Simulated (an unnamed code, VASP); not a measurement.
# Cross-check of Si91Ge23 (amorphous Si0.8Ge0.2) between VASP and the unnamed code, part 2 of 2

One calculation is typed for both programs; each brings its own data sets. How far apart do they land? Of the first pair: The structure shown is the start of the unnamed-code relaxation below; VASP solves that cell, so the two are compared at the walk's first step.

VASP 6.6.1 and the unnamed code.

So far: The structure; the unnamed code: relaxation, PBE; VASP: single point, PBE, start cell, pair 1.

## Step 3: VASP: single point, PBE, start cell, pair 1 (continued)

Level of this step: PBE; plane waves and PAW (Si, Ge_d) (VASP).

Numbers of over 12 decimals in the logs are rounded to 6 here.

OUTCAR, selected parts (step 3):

```text
  FREE ENERGIE OF THE ION-ELECTRON SYSTEM (eV)
  ---------------------------------------------------
  free  energy   TOTEN  =      -563.5150875527 eV

  energy  without entropy=     -563.4520757129  energy(sigma->0) =     -563.48358163
```

The run ends at a pressure of -2.08 GPa, with forces up to 0.94 eV/Å.

## Step 4: Side by side

Known differences besides the potentials themselves: the cutoff is 420 eV in the unnamed code and 410 eV in VASP (PREC = Accurate, projectors in real space). Total energies have different zeros and are not compared.

Forces on 10 of the 114 atoms, those with the largest forces and the largest differences (eV/Å; atoms numbered as in POSCAR):

```csv
atom,"unnamed code x, y, z","VASP x, y, z"
Si13,"0.659, 0.183, 0.154","0.658, 0.186, 0.156"
Si32,"-0.424, -0.350, 0.763","-0.424, -0.348, 0.759"
Si47,"-0.276, 0.677, -0.332","-0.277, 0.679, -0.333"
Si72,"0.111, 0.507, 0.478","0.111, 0.506, 0.479"
Si88,"0.604, 0.479, -0.157","0.604, 0.478, -0.162"
Ge99,"-0.227, -0.197, -0.623","-0.223, -0.199, -0.622"
Ge101,"0.363, -0.098, 0.539","0.367, -0.096, 0.541"
Ge102,"-0.079, -0.480, -0.425","-0.086, -0.480, -0.432"
Ge109,"-0.071, -0.028, -0.024","-0.075, -0.029, -0.033"
Ge112,"0.355, -0.026, 0.203","0.362, -0.023, 0.209"
```

The forces differ by 2.8 meV/Å r.m.s., which is 1.1 % of the r.m.s. force of 0.246 eV/Å (both taken over all components).

## Step 5: unnamed code: relaxation, PBE

This run makes the geometry at which the two programs are then compared. The cell compared in this pair holds 2372.98 Å³, against 2424.95 Å³ for the pair before.

The structure compared here is the end of the unnamed-code relaxation.

This is the run of step 2 again, met here at its other cell.

## Step 6: VASP: single point, PBE, relaxed cell, pair 2

The same cell, functional, mesh and smearing now go to VASP, with its own data sets.

Contents of INCAR:

```
SYSTEM = Si91Ge23
PREC = Accurate
ENCUT = 500
EDIFF = 1E-06
NELM = 120
ISMEAR = 0
SIGMA = 0.05
LREAL = Auto
ALGO = Normal
GGA = PE
NBANDS = 432
LORBIT = 11
LWAVE = .FALSE.
LCHARG = .FALSE.
ISIF = 2
LASPH = .TRUE.
GGA_COMPAT = .FALSE.
EFERMI = MIDGAP
NCORE = 4
```

Contents of POSCAR:

```
Si91Ge23
1.0
   13.3881140000     -0.4458200000     -0.2326180000
   -0.4458200000     13.3598020000      0.2789180000
   -0.2326180000      0.2789180000     13.2913970000
Si Ge
91 23
Direct
    0.7979700000      0.7436600000      0.6462100000
    0.6179000000      0.0141500000      0.1572700000
    0.8531900000      0.8525800000      0.7837000000
    0.7915900000      0.4816600000      0.5077900000
    0.4681400000      0.6563100000      0.5853800000
    0.2789500000      0.3644000000      0.1866600000
    0.7904900000      0.3404800000      0.2414900000
    0.6581800000      0.3574700000      0.4734100000
    0.0818900000      0.7192200000      0.6467000000
    0.2901800000      0.5806200000      0.7974100000
    0.3500200000      0.2181600000      0.1322000000
    0.2811900000      0.7149000000      0.0446500000
    0.3897600000      0.5059700000      0.1686700000
    0.0476800000      0.0648800000      0.8979200000
    0.9379600000      0.1220500000      0.3098600000
    0.0310100000      0.0646100000      0.5964500000
    0.0199300000      0.3729600000      0.1163700000
    0.7646400000      0.6499900000      0.8937200000
    0.9302300000      0.2942500000      0.9813200000
    0.1247800000      0.7838500000      0.0510400000
    0.0799500000      0.5016700000      0.4815000000
    0.7533700000      0.8011800000      0.3908600000
    0.2753100000      0.2016300000      0.5761500000
    0.0637700000      0.3357300000      0.4327600000
    0.0463500000      0.6373900000      0.9919900000
    0.2981900000      0.6570800000      0.6224400000
    0.9264700000      0.8476600000      0.4102200000
    0.2307300000      0.4435300000      0.7066800000
    0.4061200000      0.8393400000      0.0004500000
    0.1352000000      0.2992400000      0.7507200000
[... 78 atom lines left out ...]
    0.7869000000      0.5117100000      0.0121900000
    0.8968800000      0.2959400000      0.5298100000
    0.5000900000      0.7023200000      0.2558200000
    0.9497000000      0.5342100000      0.1101100000
    0.9363100000      0.0844400000      0.7481000000
    0.5543500000      0.1121500000      0.5975500000
```

Contents of KPOINTS:

```
Automatic mesh
0
Gamma
1 1 1
0 0 0
```

PAW data sets: Si and Ge_d (PBE family, release 64).

Launch:

```bash
> mpirun -np 16 vasp_gam
```

The program printed:

```text
[... set-up lines as in an earlier step ...]
 entering main loop
       N       E                     dE             d eps       ncg     rms          rms(c)
DAV:   1     0.123813489635E+05    0.12381E+05   -0.23561E+05  1056   0.273E+03
DAV:   2     0.224613272572E+04   -0.10135E+05   -0.97274E+04   864   0.801E+02
DAV:   3    -0.190946754778E+03   -0.24371E+04   -0.22708E+04   992   0.240E+02
DAV:   4    -0.556817814918E+03   -0.36587E+03   -0.34694E+03  1104   0.944E+01
[...]
DAV:  16    -0.568854919193E+03   -0.13967E-04   -0.23752E-05   928   0.147E-02    0.410E-03
DAV:  17    -0.568854922284E+03   -0.30909E-05   -0.30928E-06   896   0.106E-02    0.224E-03
DAV:  18    -0.568854923051E+03   -0.76744E-06   -0.14332E-06   680   0.325E-03
   1 F= -.56885492E+03 E0= -.56885485E+03  d E =-.141548E-03
```

Parts of OUTCAR (step 6):

```text
  FREE ENERGIE OF THE ION-ELECTRON SYSTEM (eV)
  ---------------------------------------------------
  free  energy   TOTEN  =      -568.8549230511 eV

  energy  without entropy=     -568.8547815033  energy(sigma->0) =     -568.85485228
```

The run ends at a pressure of -0.09 GPa, with forces up to 0.045 eV/Å.

## Step 7: Differences

What differs besides the data sets and the points named for the pairs above, as far as they apply: the cutoff is 420 eV in the unnamed code and 500 eV in VASP (PREC = Accurate, projectors in real space). Total energies have different zeros and are not compared.

Compared:

```csv
quantity,unnamed code,VASP,difference
pressure (GPa),0.00,-0.09,+0.09
gap on the k mesh (eV),0.244,0.245,0.000
```

The largest component of a force difference here is 13 meV/Å. A gap on the mesh is an upper bound, since the band edges may lie between its points.

## Step 8: Summary of results

```json
{"r.m.s. force difference (single point, PBE, start cell, pair 1)": "1.1 % of the r.m.s. force", "difference in gap on the k mesh (single point, PBE, relaxed cell, pair 2)": "-3.7e-4 eV"}
```

**Reading.** The r.m.s. force difference is 1.1 % of the r.m.s. force (single point, PBE, start cell, pair 1), within the 3 % picked in this series as the mark of a large difference. How closely two codes agree says nothing of how well the functional describes the real material.

[Lines on the potential files, build, host, timing and source positions are cut from VASP's logs without a mark.]

[Logs are printed without paths, hosts, clocks, repeated set-up lines and the standing remarks that a program may print on its own settings, such as how far it seeks lower states.]

[Hosts, paths, dates, database ids (printed as entryN), source tags and the programs' standing remarks are cut or masked in the printed files.]

[VASP runs that did not converge can be left out without a line of their own.]
